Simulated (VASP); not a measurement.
Method: LDA (Ceperley-Alder, Perdew-Zunger), VASP's LDA PAW potentials (set 64) (plane waves; VASP 6.6.1).

VASP ran on this input.

### INCAR
```
SYSTEM = CdS
PREC = Accurate
ENCUT = 500
EDIFF = 1E-6
NELM = 100
ALGO = Normal
LREAL = .FALSE.
LASPH = .TRUE.
ISMEAR = 0
SIGMA = 0.05
LMAXMIX = 4
LWAVE = .FALSE.
LCHARG = .FALSE.
IBRION = 2
ISIF = 3
NSW = 40
EDIFFG = -0.02
PSTRESS = 200
```

**POSCAR**
```
CdS
1.0
  1.9682003597  -3.4090228582   0.0000000000
  1.9682003597   3.4090228582   0.0000000000
  0.0000000000   0.0000000000   6.3996370959
Cd S
2 2
Cartesian
  1.9682003597  -1.1363432254   3.2005808535
  1.9682003597   1.1363432254   0.0007623056
  1.9682003597  -1.1363432254   5.6117194275
  1.9682003597   1.1363432254   2.4119008796
```

### KPOINTS
```
Regular mesh
0
Gamma
  7 7 4
```

POTCAR, in this order: Cd S (LDA.64 set). Program: vasp_std.

Output

File OSZICAR:
```
...
       N       E                     dE             d eps       ncg     rms          rms(c)
DAV:   1    -0.191158909770E+02   -0.69633E+01   -0.11738E+02  1110   0.143E+02    0.225E+01
DAV:   2    -0.146330537271E+02    0.44828E+01   -0.11975E+01  1134   0.539E+01    0.107E+01
DAV:   3    -0.141524459017E+02    0.48061E+00   -0.95374E-01  1206   0.113E+01    0.954E+00
DAV:   4    -0.139787462852E+02    0.17370E+00   -0.22725E-01  1106   0.383E+00    0.216E+00
DAV:   5    -0.139705660076E+02    0.81803E-02   -0.18784E-02  1194   0.136E+00    0.783E-01
DAV:   6    -0.139703709459E+02    0.19506E-03   -0.22596E-03  1152   0.394E-01    0.483E-01
DAV:   7    -0.139699838766E+02    0.38707E-03   -0.10349E-03  1254   0.428E-01    0.798E-02
DAV:   8    -0.139700011692E+02   -0.17293E-04   -0.22980E-04  1104   0.120E-01    0.168E-02
DAV:   9    -0.139700016626E+02   -0.49345E-06   -0.88198E-06  1272   0.340E-02
   3 F= -.40227535E+01 E0= -.40227535E+01  d E =-.214190E+00
       N       E                     dE             d eps       ncg     rms          rms(c)
DAV:   1    -0.139497155098E+02    0.20286E-01   -0.36977E-02  1146   0.239E+00    0.312E-01
DAV:   2    -0.139481507186E+02    0.15648E-02   -0.43927E-03  1152   0.101E+00    0.133E-01
DAV:   3    -0.139480092158E+02    0.14150E-03   -0.45878E-04  1182   0.216E-01    0.113E-01
DAV:   4    -0.139479882963E+02    0.20920E-04   -0.41798E-05  1068   0.699E-02    0.193E-02
DAV:   5    -0.139479825472E+02    0.57490E-05   -0.26326E-05  1218   0.751E-02    0.970E-03
DAV:   6    -0.139479826545E+02   -0.10727E-06   -0.26898E-06   676   0.144E-02
   4 F= -.40230265E+01 E0= -.40230265E+01  d E =-.214463E+00
       N       E                     dE             d eps       ncg     rms          rms(c)
DAV:   1    -0.139332952486E+02    0.14687E-01   -0.17845E-02  1146   0.167E+00    0.216E-01
DAV:   2    -0.139325414367E+02    0.75381E-03   -0.21164E-03  1152   0.704E-01    0.923E-02
DAV:   3    -0.139324730757E+02    0.68361E-04   -0.22015E-04  1182   0.150E-01    0.785E-02
DAV:   4    -0.139324629279E+02    0.10148E-04   -0.20059E-05  1086   0.480E-02    0.136E-02
DAV:   5    -0.139324601642E+02    0.27638E-05   -0.12650E-05  1044   0.523E-02    0.682E-03
DAV:   6    -0.139324602158E+02   -0.51628E-07   -0.12529E-06   528   0.102E-02
   5 F= -.40229945E+01 E0= -.40229945E+01  d E =-.214431E+00
       N       E                     dE             d eps       ncg     rms          rms(c)
DAV:   1    -0.139604113380E+02   -0.27951E-01   -0.86943E-02  1074   0.306E+00    0.369E-01
DAV:   2    -0.139583314644E+02    0.20799E-02   -0.72288E-03  1200   0.119E+00    0.158E-01
DAV:   3    -0.139581427391E+02    0.18873E-03   -0.63405E-04  1210   0.246E-01    0.133E-01
DAV:   4    -0.139581045493E+02    0.38190E-04   -0.70232E-05  1134   0.851E-02    0.206E-02
DAV:   5    -0.139580971165E+02    0.74328E-05   -0.32916E-05  1272   0.846E-02    0.114E-02
DAV:   6    -0.139580973427E+02   -0.22625E-06   -0.38240E-06   964   0.151E-02
   6 F= -.40231245E+01 E0= -.40231245E+01  d E =-.129997E-03
       N       E                     dE             d eps       ncg     rms          rms(c)
DAV:   1    -0.139515678379E+02    0.65293E-02   -0.59609E-03  1074   0.798E-01    0.976E-02
DAV:   2    -0.139514218604E+02    0.14598E-03   -0.50579E-04  1200   0.314E-01    0.418E-02
DAV:   3    -0.139514087533E+02    0.13107E-04   -0.44933E-05  1210   0.650E-02    0.349E-02
DAV:   4    -0.139514061477E+02    0.26056E-05   -0.49211E-06  1104   0.230E-02    0.539E-03
DAV:   5    -0.139514056124E+02    0.53528E-06   -0.21904E-06   696   0.222E-02
   7 F= -.40231412E+01 E0= -.40231412E+01  d E =-.146726E-03
       N       E                     dE             d eps       ncg     rms          rms(c)
DAV:   1    -0.139509361747E+02    0.46997E-03   -0.52007E-02  1056   0.158E+00    0.926E-02
DAV:   2    -0.139507217843E+02    0.21439E-03   -0.74762E-04  1282   0.251E-01    0.540E-02
DAV:   3    -0.139506349971E+02    0.86787E-04   -0.15001E-04  1188   0.965E-02    0.224E-02
DAV:   4    -0.139506273793E+02    0.76178E-05   -0.21321E-05  1262   0.405E-02    0.139E-02
DAV:   5    -0.139506267101E+02    0.66923E-06   -0.12485E-06   656   0.100E-02
   8 F= -.40233627E+01 E0= -.40233627E+01  d E =-.221449E-03
       N       E                     dE             d eps       ncg     rms          rms(c)
DAV:   1    -0.139509661995E+02   -0.33882E-03   -0.46811E-01  1056   0.473E+00    0.277E-01
DAV:   2    -0.139490339145E+02    0.19323E-02   -0.67502E-03  1282   0.752E-01    0.162E-01
DAV:   3    -0.139482585818E+02    0.77533E-03   -0.13529E-03  1188   0.289E-01    0.675E-02
DAV:   4    -0.139481897835E+02    0.68798E-04   -0.19007E-04  1270   0.121E-01    0.418E-02
DAV:   5    -0.139481837000E+02    0.60835E-05   -0.12974E-05  1260   0.304E-02    0.914E-03
DAV:   6    -0.139481837562E+02   -0.56150E-07   -0.14106E-06   640   0.116E-02
   9 F= -.40239892E+01 E0= -.40239892E+01  d E =-.847942E-03
       N       E                     dE             d eps       ncg     rms          rms(c)
DAV:   1    -0.139538985913E+02   -0.57149E-02   -0.18726E+00  1056   0.946E+00    0.555E-01
DAV:   2    -0.139461620114E+02    0.77366E-02   -0.27098E-02  1288   0.150E+00    0.324E-01
DAV:   3    -0.139430886942E+02    0.30733E-02   -0.54261E-03  1182   0.579E-01    0.136E-01
DAV:   4    -0.139428145541E+02    0.27414E-03   -0.74911E-04  1264   0.241E-01    0.842E-02
DAV:   5    -0.139427890047E+02    0.25549E-04   -0.51780E-05  1258   0.610E-02    0.197E-02
DAV:   6    -0.139427892682E+02   -0.26353E-06   -0.58954E-06  1182   0.232E-02
  10 F= -.40250404E+01 E0= -.40250404E+01  d E =-.189912E-02
       N       E                     dE             d eps       ncg     rms          rms(c)
DAV:   1    -0.139741470487E+02   -0.31358E-01   -0.74918E+00  1056   0.189E+01    0.111E+00
DAV:   2    -0.139431264224E+02    0.31021E-01   -0.10935E-01  1282   0.297E+00    0.649E-01
DAV:   3    -0.139310947388E+02    0.12032E-01   -0.21814E-02  1188   0.116E+00    0.279E-01
DAV:   4    -0.139299983712E+02    0.10964E-02   -0.29043E-03  1280   0.477E-01    0.171E-01
DAV:   5    -0.139298829972E+02    0.11537E-03   -0.20901E-04  1266   0.125E-01    0.459E-02
DAV:   6    -0.139298837149E+02   -0.71764E-06   -0.25237E-05  1218   0.483E-02    0.204E-02
DAV:   7    -0.139298831485E+02    0.56640E-06   -0.82685E-07   636   0.727E-03
  11 F= -.40262441E+01 E0= -.40262441E+01  d E =-.310290E-02
       N       E                     dE             d eps       ncg     rms          rms(c)
DAV:   1    -0.139321220014E+02   -0.22383E-02   -0.61110E-02  1056   0.181E+00    0.176E-01
DAV:   2    -0.139314824815E+02    0.63952E-03   -0.12954E-03  1262   0.357E-01    0.859E-02
DAV:   3    -0.139312526305E+02    0.22985E-03   -0.40471E-04  1170   0.155E-01    0.393E-02
DAV:   4    -0.139312268679E+02    0.25763E-04   -0.73040E-05  1272   0.707E-02    0.177E-02
DAV:   5    -0.139312250128E+02    0.18551E-05   -0.45024E-06  1200   0.202E-02    0.705E-03
DAV:   6    -0.139312249992E+02    0.13573E-07   -0.57445E-07   564   0.868E-03
  12 F= -.40264721E+01 E0= -.40264721E+01  d E =-.228012E-03
       N       E                     dE             d eps       ncg     rms          rms(c)
DAV:   1    -0.139356450124E+02   -0.44200E-02   -0.16878E-01  1068   0.300E+00    0.291E-01
DAV:   2    -0.139338721136E+02    0.17729E-02   -0.35871E-03  1250   0.594E-01    0.143E-01
DAV:   3    -0.139332401844E+02    0.63193E-03   -0.11219E-03  1176   0.258E-01    0.666E-02
DAV:   4    -0.139331677255E+02    0.72459E-04   -0.20231E-04  1260   0.117E-01    0.293E-02
DAV:   5    -0.139331624407E+02    0.52847E-05   -0.12741E-05  1318   0.341E-02    0.117E-02
DAV:   6    -0.139331623941E+02    0.46595E-07   -0.15842E-06   618   0.144E-02
  13 F= -.40266271E+01 E0= -.40266271E+01  d E =-.382961E-03
```

### OUTCAR
```
------------------------ aborting loop because EDIFF is reached ----------------------------------------
  FORCE on cell =-STRESS in cart. coord.  units (eV):
  Direction    XX          YY          ZZ          XY          YZ          ZX
  --------------------------------------------------------------------------------------
  Total        9.8990073      9.8989978      9.8805580      0.0000000      0.0000000      0.0000000
  in kB      199.8480198    199.8478277    199.4755521      0.0000000      0.0000000      0.0000000
  external PRESSURE =      -0.2762001 kB  Pullay stress =     200.0000000 kB
  volume of cell :       79.36
      direct lattice vectors                 reciprocal lattice vectors
     1.894524618 -3.281411318 -0.000000000     0.263918450 -0.152373461  0.000000000
     1.894524618  3.281411318 -0.000000000     0.263918450  0.152373461 -0.000000000
     0.000000000  0.000000000  6.382803251     0.000000000  0.000000000  0.156670974
  FREE ENERGIE OF THE ION-ELECTRON SYSTEM (eV)
  ---------------------------------------------------
  free  energy   TOTEN  =       -13.9331623941 eV

  energy  without entropy=      -13.9331623941  energy(sigma->0) =      -13.93316239
  enthalpy is  TOTEN    =        -4.0266270967 eV   P V=        9.9065352974

 reached required accuracy - stopping structural energy minimisation
```
(Selected blocks of OUTCAR.)

CONTCAR:
```
CdS
   1.00000000000000
     1.8945246183677529   -3.2814113180495976   -0.0000000000000000
     1.8945246183677529    3.2814113180495976   -0.0000000000000000
     0.0000000000000000    0.0000000000000000    6.3828032510034376
  Cd              S
     2     2
Direct
     0.6666669999999968    0.3333330000000032    0.5055378402594826
     0.3333330000000032    0.6666669999999968    0.0055378402594826
     0.6666669999999968    0.3333330000000032    0.8714621597405128
     0.3333330000000032    0.6666669999999968    0.3714621597405128
```

**OUTCAR**
```
 val. band max:        3.4477773390   @ k =   0.0000   0.0000   0.0000

 cond. band min:       4.8031722391   @ k =   0.0000   0.0000   0.0000


 Fermi energy:         3.7229497617

 k-point     1 :       0.0000    0.0000    0.0000
  band No.  band energies     occupation
      1     -10.6345      2.00000
      2      -9.9518      2.00000
      3      -5.5960      2.00000
      4      -5.4904      2.00000
      5      -5.4904      2.00000
      6      -5.3375      2.00000
      7      -5.3375      2.00000
      8      -4.7778      2.00000
      9      -4.7778      2.00000
     10      -4.6223      2.00000
     11      -4.6223      2.00000
     12      -4.1816      2.00000
     13      -2.8317      2.00000
     14       2.3132      2.00000
     15       2.3132      2.00000
     16       3.2210      2.00000
     17       3.4478      2.00000
     18       3.4478      2.00000
     19       4.8032      0.00000
     20       6.5079      0.00000
     21       9.7399      0.00000
     22       9.7399      0.00000

 k-point     2 :       0.1429    0.0000    0.0000
  band No.  band energies     occupation
      1     -10.5168      2.00000
      2      -9.8993      2.00000
      3      -5.5434      2.00000
      4      -5.4533      2.00000
      5      -5.4465      2.00000
      6      -5.2916      2.00000
      7      -5.2673      2.00000
      8      -4.8149      2.00000
      9      -4.7742      2.00000
     10      -4.7033      2.00000
     11      -4.6091      2.00000
     12      -4.0648      2.00000
     13      -2.6254      2.00000
     14       1.2747      2.00000
     15       1.9547      2.00000
     16       2.2925      2.00000
     17       3.0095      2.00000
     18       3.2443      2.00000
     19       5.7713      0.00000
     20       7.3344      0.00000
     21       8.9954      0.00000
     22       9.9553      0.00000

 k-point     3 :       0.2857    0.0000    0.0000
  band No.  band energies     occupation
      1     -10.2365      2.00000
...
```

Energy and stress use the plane-wave basis of the starting cell.

The compound is CdS in the wurtzite structure. This run relaxes it under an external pressure of 20 GPa, where real CdS takes the rock-salt structure, so the cell and bands are those of a hypothetical compressed wurtzite phase. Symmetry was kept, so distortions that lower it aren't found.
